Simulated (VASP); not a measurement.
These are PBE GGA with D3 dispersion (Becke-Johnson damping), VASP's PBE PAW potentials (set 64) (plane waves; VASP 6.6.1) values and carry that method's errors.

The input files of a VASP run:

**KPOINTS**
```
Automatic mesh
0
Gamma
6 6 1
0 0 0
```

POSCAR:
```
Pt slab of BN/Pt
1
    5.0080000000     0.0000000000     0.0000000000
   -2.5040000000     4.3370560000     0.0000000000
    0.0000000000     0.0000000000    21.7896390000
Pt
12
Direct
  0.0000000000   0.0000000000   0.3511820069
  0.3333330000   0.3333330000   0.4513894225
  0.3333330000   1.0000000000   0.5486105775
  1.0000000000   0.0000000000   0.6488179931
  0.3333330000   0.6666670000   0.3511820069
  0.6666670000   0.0000000000   0.4513894225
  0.6666670000   0.6666670000   0.5486105775
  0.3333330000   0.6666670000   0.6488179931
  0.6666670000   0.3333330000   0.3511820069
  0.0000000000   0.6666670000   0.4513894225
  0.0000000000   0.3333330000   0.5486105775
  0.6666670000   0.3333330000   0.6488179931
```

INCAR:
```
# general
SYSTEM  = Pt slab of BN/Pt
PREC    = Normal
ENCUT   = 450
LREAL   = Auto
LASPH   = .True.
SYMPREC = 1E-4

# electronic loop
EDIFF   = 1E-6
NELM    = 100
NELMIN  = 4
ALGO    = Normal
LMAXMIX = 6

# smearing
ISMEAR  = 1
SIGMA   = 0.1

# functional
GGA     = PE
IVDW    = 12

# output
LWAVE   = .False.
LCHARG  = .False.
LORBIT  = 11
LVHAR   = .True.

# other
LDIPOL  = .True.
IDIPOL  = 3
DIPOL   = 0.5 0.5 0.5
```

POTCAR, in this order: Pt (PBE.64 set). Program: vasp_std. Read from the step before: WAVECAR.

Output

### OUTCAR
```
 ion  position               nearest neighbor table
   1  0.000  0.000  0.351-   6 2.75   2 2.75  10 2.75   9 2.89   5 2.89   9 2.89   5 2.89   9 2.89
                             5 2.89
   2  0.333  0.333  0.451-  11 2.70   3 2.70   7 2.70   1 2.75   9 2.75   5 2.75   6 2.89  10 2.89
                             6 2.89  10 2.89  10 2.89   6 2.89
   3  0.333  0.000  0.549-   2 2.70  10 2.70   6 2.70   4 2.75   8 2.75  12 2.75  11 2.89   7 2.89
                             7 2.89  11 2.89  11 2.89   7 2.89
   4  0.000  0.000  0.649-   3 2.75   7 2.75  11 2.75   8 2.89  12 2.89  12 2.89   8 2.89  12 2.89
                             8 2.89
   5  0.333  0.667  0.351-  10 2.75   6 2.75   2 2.75   1 2.89   9 2.89   9 2.89   1 2.89   1 2.89
                             9 2.89
   6  0.667  0.000  0.451-   7 2.70  11 2.70   3 2.70   1 2.75   9 2.75   5 2.75  10 2.89   2 2.89
                             2 2.89  10 2.89   2 2.89  10 2.89
   7  0.667  0.667  0.549-  10 2.70   6 2.70   2 2.70   4 2.75   8 2.75  12 2.75   3 2.89  11 2.89
                             3 2.89  11 2.89  11 2.89   3 2.89
   8  0.333  0.667  0.649-   3 2.75  11 2.75   7 2.75   4 2.89  12 2.89  12 2.89   4 2.89   4 2.89
                            12 2.89
   9  0.667  0.333  0.351-   6 2.75  10 2.75   2 2.75   1 2.89   5 2.89   5 2.89   1 2.89   1 2.89
                             5 2.89
  10  0.000  0.667  0.451-   7 2.70   3 2.70  11 2.70   5 2.75   1 2.75   9 2.75   6 2.89   2 2.89
                             6 2.89   2 2.89   2 2.89   6 2.89
  11  0.000  0.333  0.549-   2 2.70   6 2.70  10 2.70  12 2.75   4 2.75   8 2.75   3 2.89   7 2.89
                             3 2.89   7 2.89   7 2.89   3 2.89
  12  0.667  0.333  0.649-  11 2.75   3 2.75   7 2.75   4 2.89   8 2.89   8 2.89   4 2.89   4 2.89
                             8 2.89
...
```

### OSZICAR
```
       N       E                     dE             d eps       ncg     rms          rms(c)
DAV:   1    -0.684359602543E+02   -0.68436E+02   -0.42102E-05  1152   0.330E-02    0.404E-02
DAV:   2    -0.684361718991E+02   -0.21164E-03   -0.93063E-04  1144   0.154E-01    0.166E-01
DAV:   3    -0.684359422913E+02    0.22961E-03   -0.57476E-04  1200   0.122E-01    0.473E-03
DAV:   4    -0.684359452619E+02   -0.29705E-05   -0.11903E-05  1128   0.123E-02    0.169E-03
DAV:   5    -0.684359454366E+02   -0.17473E-06   -0.23445E-07   592   0.213E-03
   1 F= -.75015461E+02 E0= -.75015627E+02  d E =0.498835E-03
```

File OUTCAR:
```
------------------------ aborting loop because EDIFF is reached ----------------------------------------
 Edisp (eV)   -6.57952
  FORCE on cell =-STRESS in cart. coord.  units (eV):
  Direction    XX          YY          ZZ          XY          YZ          ZX
  --------------------------------------------------------------------------------------
  Total     -22.70373   -22.70374    -0.67047     0.00000     0.00000     0.00000
  in kB     -76.85966   -76.85969    -2.26976     0.00000     0.00000     0.00000
  external pressure =      -52.00 kB  Pullay stress =        0.00 kB
  volume of cell :      473.27
      direct lattice vectors                 reciprocal lattice vectors
     5.008000000  0.000000000  0.000000000     0.199680511  0.115285576  0.000000000
    -2.504000000  4.337056000  0.000000000     0.000000000  0.230571152  0.000000000
     0.000000000  0.000000000 21.789639000     0.000000000  0.000000000  0.045893372
 POSITION                                       TOTAL-FORCE (eV/Angst)
 -----------------------------------------------------------------------------------
      0.00000      0.00000      7.65213        -0.000000     -0.000000      0.026188
      0.83467      1.44568      9.83561         0.000000     -0.000000      0.015322
      1.66933      0.00000     11.95403         0.000000      0.000000     -0.015322
      0.00000      0.00000     14.13751        -0.000000     -0.000000     -0.026188
     -0.00000      2.89137      7.65213        -0.000000     -0.000000      0.026188
      3.33867      0.00000      9.83561        -0.000000     -0.000000      0.015322
      1.66933      2.89137     11.95403         0.000000      0.000000     -0.015322
     -0.00000      2.89137     14.13751         0.000000     -0.000000     -0.026188
      2.50400      1.44568      7.65213         0.000000      0.000000      0.026188
     -1.66933      2.89137      9.83561         0.000000     -0.000000      0.015322
     -0.83467      1.44568     11.95403         0.000000     -0.000000     -0.015322
      2.50400      1.44568     14.13751        -0.000000      0.000000     -0.026188
 -----------------------------------------------------------------------------------
    total drift:                                0.000000      0.000000      0.000000
  FREE ENERGIE OF THE ION-ELECTRON SYSTEM (eV)
  ---------------------------------------------------
  free  energy   TOTEN  =       -75.0154611237 eV

  energy  without entropy=      -75.0159599585  energy(sigma->0) =      -75.01562740

 total charge

# of ion       s       p       d       tot
------------------------------------------
    1        0.607   0.398   8.004   9.009
    2        0.620   0.569   8.017   9.206
    3        0.620   0.569   8.017   9.206
    4        0.607   0.398   8.004   9.009
    5        0.607   0.398   8.004   9.009
    6        0.620   0.569   8.017   9.206
    7        0.620   0.569   8.017   9.206
    8        0.607   0.398   8.004   9.009
    9        0.607   0.398   8.004   9.009
   10        0.620   0.569   8.017   9.206
   11        0.620   0.569   8.017   9.206
   12        0.607   0.398   8.004   9.009
--------------------------------------------------
tot          7.360   5.800  96.127 109.287
```
(Selected blocks of OUTCAR.)

The cell is a thin slab with vacuum, built from Pt (fcc) and stretched in-plane to fit BN. Neighbours are therefore 2.89 Å apart within a layer but only 2.70 to 2.75 Å between layers, and the large negative in-plane values under "in kB" show that the slab pulls inwards. Its energy and levels are those of strained Pt, not of a relaxed Pt surface.
